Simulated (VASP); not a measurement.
Here is the system:

```
CELL_PARAMETERS angstrom
      1.72270    -2.98381     0.00000
      1.72270     2.98381     0.00000
      0.00000     0.00000     5.70828
ATOMIC_POSITIONS crystal
  Cd 0.33333 0.66667 0.25000
  Cd 0.66667 0.33333 0.75000
```

Level of theory: vdW-DF2, VASP's PBE PAW potentials (set 64) (plane waves; VASP 6.6.1). Numerical set-up: 520 eV cut-off, 12×12×6 Γ-centred mesh, first-order Methfessel-Paxton smearing of 0.10 eV, potentials Cd.

**Question.** The ions and cell shape at fixed volume are relaxed. Which structure does the run end with?

**Answer.** 
```
CELL_PARAMETERS angstrom
      1.75978    -3.04802     0.00000
      1.75978     3.04802     0.00000
      0.00000     0.00000     5.47030
ATOMIC_POSITIONS crystal
  Cd 0.33333 0.66667 0.25000
  Cd 0.66667 0.33333 0.75000
```
Space group P6_3/mmc (194), at a tolerance of 0.03 Å.

**Question.** How much energy does the relaxation gain?

**Answer.** The energy (σ→0) changes by -4.4 meV/atom, in 6 ionic steps.

The compound is Cd in the hcp structure. This cell is one point of a volume scan, at 0.94 of the scan's reference volume. That reference is itself far larger than real cadmium's volume, so this cell is expanded, not compressed, against the real metal. The relaxed c/a lies below the ideal hcp ratio, whereas real cadmium's lies well above it, so the result isn't a guide to cadmium's measured structure. Symmetry was kept, so distortions that lower it aren't found.
